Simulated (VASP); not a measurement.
Relaxed, unreconstructed slabs of Hf (hcp). Computed with PBE GGA, VASP's PBE PAW potentials (set 64) (plane waves; VASP).

Slab and bulk use different k-meshes, so the surface energy is good to a few per cent at best.

Problem. Order the faces (100) [8 atoms], (001) [6 atoms] by surface energy, lowest first.

Solution. (001) [6 atoms] (1.71 J/m²), (100) [8 atoms] (1.88 J/m²)

Problem. And what are their work functions?

Solution. (100) [8 atoms] 3.87 eV, (001) [6 atoms] 4.27 eV.

Runs of the series that failed, ran out of time, didn't relax or are held back are left out, and each face is given by its thickest slab.

The cell is a thin slab with vacuum, built from Hf (hcp).
